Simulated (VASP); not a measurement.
# InB2 (Ibam) in VASP: single point with PBE

Aim: the single point of InB2 with PBE.

All numbers are computed with VASP 6.6.1; they aren't measurements. Logs are shortened: lines on timing, memory, paths and dates and some standing lists are left out, and cuts for length are marked.

### Step 1. The cell of the first run

It takes space group Ibam (No. 72, orthorhombic). Conventional cell: a = 4.599 Å, b = 8.533 Å, c = 4.548 Å, α = 90.00°, β = 90.00°, γ = 90.00°. Within 2.3 Å of In (site symmetry 222) lie 4 B at 1.76 Å and 2 In at 2.27 Å. B (site symmetry m) has 2 In at 1.76 Å within 2.3 Å.

### Step 2. Single point, PBE

Contents of INCAR:

```
SYSTEM = InB2
  PREC = Accurate
  ENCUT = 520
  EDIFF = 1E-6
  ISMEAR = 0
  SIGMA = 0.1
  LREAL = .FALSE.
  LASPH = .TRUE.
  NELM = 100
  ALGO = Normal
  ISIF = 2
  LWAVE = .FALSE.
  LCHARG = .TRUE.
  GGA = PE
  LELF = .TRUE.
  LVHAR = .TRUE.
  NBANDS = 28
```

Contents of KPOINTS:

```
regular mesh
0
G
  6 6 6
  0 0 0
```

Contents of POSCAR:

```
InB2
1.0
   -2.2993437790      4.2667293171      2.2741097319
    2.2993437790     -4.2667293171      2.2741097319
    2.2993437790      4.2667293171     -2.2741097319
In B
2 4
Direct
    0.2500000000      0.2500000000      0.0000000000
    0.7500000000      0.7500000000      0.0000000000
    0.1117100000      0.2070000000      0.3187100000
    0.8882900000      0.7930000000      0.6812900000
    0.3882900000      0.7070000000      0.0952900000
    0.6117100000      0.2930000000      0.9047100000
```

Potentials or basis: VASP PAW PBE potentials, release 64 (In_d, B).

Command:

```bash
$ cat potpaw_PBE.64/In_d/POTCAR potpaw_PBE.64/B/POTCAR > POTCAR
$ mpirun -np 1 vasp_std > vasp.out
```

OUTCAR:

```text
SYSTEM = InB2
   PREC = Accurate
   ENCUT = 520
   EDIFF = 1E-6
   ISMEAR = 0
   LREAL = .FALSE.
   LASPH = .TRUE.
   NELM = 100
   ISIF = 2
   GGA = PE

 ion  position               nearest neighbor table
   1  0.250  0.250  0.000-   3 1.76   4 1.76   5 1.76   6 1.76   2 2.27   2 2.27
   2  0.750  0.750  0.000-   3 1.76   4 1.76   5 1.76   6 1.76   1 2.27   1 2.27
   3  0.112  0.207  0.319-   1 1.76   2 1.76
   4  0.888  0.793  0.681-   1 1.76   2 1.76
   5  0.388  0.707  0.095-   1 1.76   2 1.76
   6  0.612  0.293  0.905-   1 1.76   2 1.76

  LATTYP: Found a body centered orthorhombic cell.
 ALAT       =     4.5482194638
 B/A-ratio  =     1.0110962311
 C/A-ratio  =     1.8762196288

  Lattice vectors:

 A1 = (   2.2993437790,   4.2667293171,  -2.2741097319)
 A2 = (  -2.2993437790,   4.2667293171,   2.2741097319)
 A3 = (   2.2993437790,  -4.2667293171,   2.2741097319)

Analysis of symmetry for initial positions (statically):
=====================================================================
 Subroutine PRICEL returns:
 Original cell was already a primitive cell.

 Routine SETGRP: Setting up the symmetry group for a
 body centered orthorhombic supercell.

 Subroutine GETGRP returns: Found  8 space group operations
 (whereof  4 operations were pure point group operations)
 out of a pool of  8 trial point group operations.

The static configuration has the point symmetry C_2h.
 The point group associated with its full space group is D_2h.

Analysis of symmetry for dynamics (positions and initial velocities):
=====================================================================
 Subroutine PRICEL returns:
 Original cell was already a primitive cell.

 Routine SETGRP: Setting up the symmetry group for a
 body centered orthorhombic supercell.

 Subroutine GETGRP returns: Found  8 space group operations
 (whereof  4 operations were pure point group operations)
 out of a pool of  8 trial point group operations.

The dynamic configuration has the point symmetry C_2h.
 The point group associated with its full space group is D_2h.

 Subroutine INISYM returns: Found  8 space group operations
 (whereof  4 operations are pure point group operations),
 and found     1 'primitive' translations

----------------------------------------------------------------------------------------

                                     Primitive cell

  volume of cell :      89.2422

[... 98 lines left out ...]
   EDIFFG = 0.1E-04   stopping-criterion for IOM
   NSW    =      0    number of steps for IOM
   IBRION =     -1    ionic relax: 0-MD 1-quasi-New 2-CG
   NFREE  =      0    steps in history (QN), initial steepest desc. (CG)
   ISIF   =      2    stress and relaxation
   ISYM   =      2    0-nonsym 1-usesym 2-fastsym
   POTIM  = 0.5000    time-step for ionic-motion
   TEBEG  =    0.0;   TEEND  =   0.0 temperature during run
   PSTRESS=    0.0 pullay stress
   NELECT =      38.0000    total number of electrons
   NUPDOWN=      -1.0000    fix difference up-down
   EMIN   =  10.00;   EMAX   =-10.00  energy-range for DOS
   EFERMI =   0.00;   METHOD = LEGACY
   ISMEAR =     0;   SIGMA  =   0.10  broadening in eV -4-tet -1-fermi 0-gaus
   EFERMI_NEDOS =   21; number of points for ismear=-14 and -15
   IALGO  =     38    algorithm
   IMIX   =      4    mixing-type and parameters
     AMIX     =   0.40;   BMIX     =  1.00
     AMIX_MAG =   1.60;   BMIX_MAG =  1.00
  volume/ion in A,a.u.               =      14.87       100.37
  Fermi-wavevector in a.u.,A,eV,Ry     =   1.231627  2.327438 20.638749  1.516905
  Thomas-Fermi vector in A             =   2.366429
   LORBIT       =      0    0 simple, 1 ext, 2 COOP (PROOUT), +10 PAW based schemes
   GGA     = PE    functional components
   LHFCALC =     F    Hartree Fock is set to
   AEXX    =    0.0000 exact exchange contribution
   IVDW    =     0    specifies the selected vdW correction
   LEPSILON=     F    determine dielectric tensor
   LRPA    =     F    only Hartree local field effects (RPA)
 non-spin polarized calculation
 Gauss-broadening in eV      SIGMA  =   0.10
  energy-cutoff  :      520.00
  volume of cell :       89.24
 maximum number of plane-waves:      2424
   NGX = 19   NGY = 19   NGZ = 19

 number of electron      38.0000008 magnetization

 Free energy of the ion-electron system (eV)
  ---------------------------------------------------
  ext. energy  EPLUGINS =         0.00000000
  ---------------------------------------------------
  free energy    TOTEN  =         5.82175342 eV

  energy without entropy =        5.83357088  energy(sigma->0) =        5.82766215

 E-fermi :   5.6196     XC(G=0): -10.0110

 val. band max:        5.6093701725   @ k =  -0.3333   0.3333   0.3333
 cond. band min:       5.6354215762   @ k =  -0.1667   0.5000   0.1667
 fundamental gap:      0.0260514037
 Fermi energy:         5.6195629764

 k-point     1 :       0.0000    0.0000    0.0000
  band No.  band energies     occupation
      1     -14.9234      2.00000
      2     -13.8247      2.00000
      3     -13.8117      2.00000
      4     -11.9067      2.00000
      5     -11.4945      2.00000
      6     -11.4628      2.00000
[... 733 lines left out ...]
     27      14.8047      0.00000
     28      14.8047      0.00000

 [... further k-points ...]

------------------------ aborting loop because EDIFF is reached ----------------------------------------

  FORCE on cell =-STRESS in cart. coord.  units (eV):
  Direction    XX          YY          ZZ          XY          YZ          ZX
  --------------------------------------------------------------------------------------
  -------------------------------------------------------------------------------------
  Total       41.7997474     42.7997932    105.5385814      0.0000000      0.0000000      0.0000000
  in kB      750.4362972    768.3902483   1894.7478654      0.0000000      0.0000000      0.0000000
  external PRESSURE =    1137.8581370 kB  Pullay stress =       0.0000000 kB

 VOLUME and BASIS-vectors are now :
 -----------------------------------------------------------------------------
  energy-cutoff  :      520.00
  volume of cell :       89.24
      direct lattice vectors                 reciprocal lattice vectors
    -2.299343779  4.266729317  2.274109732     0.000000000  0.117185779  0.219866259
     2.299343779 -4.266729317  2.274109732     0.217453347  0.000000000  0.219866259
     2.299343779  4.266729317 -2.274109732     0.217453347  0.117185779  0.000000000

 POSITION                                       TOTAL-FORCE (eV/Angst)
 -----------------------------------------------------------------------------------
      0.00000      0.00000      1.13705        -0.000000      0.000000      0.000000
      0.00000      0.00000      3.41116        -0.000000      0.000000      0.000000
      0.95193      0.95327      0.00000        11.858502     12.000201      0.000000
      1.34742      3.31346      2.27411       -11.858502    -12.000201     -0.000000
      0.95193     -0.95327      2.27411        11.858502    -12.000201     -0.000000
      1.34742      5.22000      0.00000       -11.858502     12.000201     -0.000000
 -----------------------------------------------------------------------------------
    total drift:                               -0.000000     -0.000000      0.000000

  FREE ENERGIE OF THE ION-ELECTRON SYSTEM (eV)
  ---------------------------------------------------
  free  energy   TOTEN  =         5.8217534186 eV

  energy  without entropy=        5.8335708825  energy(sigma->0) =        5.82766215
```

OSZICAR:

```text
N       E                     dE             d eps       ncg     rms          rms(c)
DAV:   1     0.367578473401E+03    0.36758E+03   -0.18191E+04  2580   0.167E+03
DAV:   2     0.437836835670E+02   -0.32379E+03   -0.31376E+03  2720   0.422E+02
DAV:   3     0.424268353555E+01   -0.39541E+02   -0.38487E+02  2976   0.151E+02
DAV:   4     0.242896074935E+01   -0.18137E+01   -0.18009E+01  2988   0.338E+01
DAV:   5     0.235853597264E+01   -0.70425E-01   -0.70412E-01  3888   0.647E+00    0.266E+01
DAV:   6     0.501632014994E+01    0.26578E+01   -0.23759E+00  3660   0.301E+01    0.103E+01
DAV:   7     0.576935002961E+01    0.75303E+00   -0.16686E+00  3964   0.108E+01    0.214E+00
DAV:   8     0.580892969506E+01    0.39580E-01   -0.12189E-01  3024   0.257E+00    0.111E+00
DAV:   9     0.582177643229E+01    0.12847E-01   -0.11620E-02  4608   0.677E-01    0.729E-01
DAV:  10     0.582159890810E+01   -0.17752E-03   -0.10471E-03  3164   0.283E-01    0.400E-01
DAV:  11     0.582175220730E+01    0.15330E-03   -0.10430E-04  3492   0.100E-01    0.112E-01
DAV:  12     0.582175376210E+01    0.15548E-05   -0.10257E-05  3828   0.204E-02    0.183E-02
DAV:  13     0.582175341864E+01   -0.34347E-06   -0.19890E-06  2012   0.121E-02
   1 F= 0.58217534E+01 E0= 0.58276622E+01  d E =-.118175E-01
```

Run time: 50 s. Hardware: 1 thread of Intel Xeon 6975P-C (Granite Rapids), shared host; peak memory 0.29 GiB.

Results:

```
Free energy            : 5.8218 eV
Pressure               : 113.8 GPa
Largest force          : 16.871 eV/Å
Band gap on the k mesh : zero (bands 19 and 20 overlap by 1.99 eV)
```

Forces in eV/Å, atoms in the order of the input:
```
In    0.000   0.000   0.000
In    0.000   0.000   0.000
B    11.859  12.000   0.000
B   -11.859 -12.000   0.000
B    11.859 -12.000   0.000
B   -11.859  12.000   0.000
```

Caveat: the stress differs along the axes, from 75 to 189 GPa; spin-orbit coupling is left out, which moves the levels of the heavy elements; forces of over 1 eV/Å act on the atoms, so gaps and moduli don't describe the material at rest.

The gap in the log of VASP goes by the Fermi energy; the results here count the filled bands.